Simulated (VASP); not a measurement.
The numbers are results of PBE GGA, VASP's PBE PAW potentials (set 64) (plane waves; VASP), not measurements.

VASP ran on this input.

INCAR:
```
! general
SYSTEM  = GaSe
PREC    = Accurate
ENCUT   = 300
LREAL   = .False.
LASPH   = .True.
NBANDS  = 39

! electronic loop
EDIFF   = 1E-6
NELM    = 100
ALGO    = Normal
LMAXMIX = 4

! smearing
ISMEAR  = 0
SIGMA   = 0.01

! functional
GGA     = PE

! ions
ISIF    = 2

! output
LWAVE   = .False.
LCHARG  = .False.
```

POSCAR:
```
GaSe
1
    3.8295360000     0.0000000000     0.0000000000
   -1.9147680000     3.3164750000     0.0000000000
    0.0000000000     0.0000000000    16.7751470000
Ga Se
4 4
Direct
  0.3333330000   0.6666670000   0.1761400000
  0.6666670000   0.3333330000   0.8238600000
  0.6666670000   0.3333330000   0.6761400000
  0.3333330000   0.6666670000   0.3238600000
  0.3333330000   0.6666670000   0.6061300000
  0.6666670000   0.3333330000   0.3938700000
  0.6666670000   0.3333330000   0.1061300000
  0.3333330000   0.6666670000   0.8938700000
```

**KPOINTS**
```
Regular mesh
0
gamma
6 6 1
0 0 0
```

POTCAR, in this order: Ga_d Se (PBE.64 set). Program: vasp_std.

Output

OSZICAR:
```
       N       E                     dE             d eps       ncg     rms          rms(c)
DAV:   1     0.610307294188E+03    0.61031E+03   -0.26875E+04   577   0.188E+03
DAV:   2     0.642806501832E+02   -0.54603E+03   -0.54527E+03   628   0.496E+02
DAV:   3    -0.253331744282E+02   -0.89614E+02   -0.89565E+02   630   0.153E+02
DAV:   4    -0.305626153427E+02   -0.52294E+01   -0.52283E+01   653   0.402E+01
DAV:   5    -0.308148412771E+02   -0.25223E+00   -0.25209E+00   669   0.690E+00    0.707E+00
DAV:   6    -0.303528111840E+02    0.46203E+00   -0.12704E+00   699   0.148E+01    0.436E+00
DAV:   7    -0.303107199601E+02    0.42091E-01   -0.95615E-01   626   0.484E+00    0.843E-01
DAV:   8    -0.303077307861E+02    0.29892E-02   -0.13388E-01   716   0.381E+00    0.418E-01
DAV:   9    -0.303096043181E+02   -0.18735E-02   -0.14928E-02   647   0.940E-01    0.152E-01
DAV:  10    -0.303096150843E+02   -0.10766E-04   -0.15464E-03   791   0.266E-01    0.729E-02
DAV:  11    -0.303099317924E+02   -0.31671E-03   -0.85501E-04   648   0.135E-01    0.211E-02
DAV:  12    -0.303099351168E+02   -0.33245E-05   -0.12511E-04   631   0.103E-01    0.167E-02
DAV:  13    -0.303099491377E+02   -0.14021E-04   -0.68355E-05   663   0.379E-02    0.118E-02
DAV:  14    -0.303099466889E+02    0.24488E-05   -0.26129E-05   639   0.255E-02    0.388E-03
DAV:  15    -0.303099472503E+02   -0.56147E-06   -0.41331E-06   471   0.154E-02
   1 F= -.30309947E+02 E0= -.30309947E+02  d E =-.549504E-44
```

File OUTCAR:
```
------------------------ aborting loop because EDIFF is reached ----------------------------------------
  FORCE on cell =-STRESS in cart. coord.  units (eV):
  Direction    XX          YY          ZZ          XY          YZ          ZX
  --------------------------------------------------------------------------------------
  Total       -0.4409139     -0.4409138     -0.1010032      0.0000000      0.0000000      0.0000000
  in kB       -3.3156997     -3.3156988     -0.7595504      0.0000000      0.0000000      0.0000000
  external PRESSURE =      -2.4636496 kB  Pullay stress =       0.0000000 kB
  volume of cell :      213.05
      direct lattice vectors                 reciprocal lattice vectors
     3.829536000  0.000000000  0.000000000     0.261128241  0.150762481  0.000000000
    -1.914768000  3.316475000  0.000000000     0.000000000  0.301524962  0.000000000
     0.000000000  0.000000000 16.775147000     0.000000000  0.000000000  0.059611996
  FREE ENERGIE OF THE ION-ELECTRON SYSTEM (eV)
  ---------------------------------------------------
  free  energy   TOTEN  =       -30.3099472503 eV

  energy  without entropy=      -30.3099472503  energy(sigma->0) =      -30.30994725
```
(Selected blocks of OUTCAR.)

At this cut-off the stress carries a Pulay error, which pulls relaxed volumes low.

The structure comes from a computed database's GaSe entry, a phase known from measurement. The cell was not relaxed at this level. The run is one of a series of settings (NBANDS = 39 against the base run), some of them coarse on purpose.
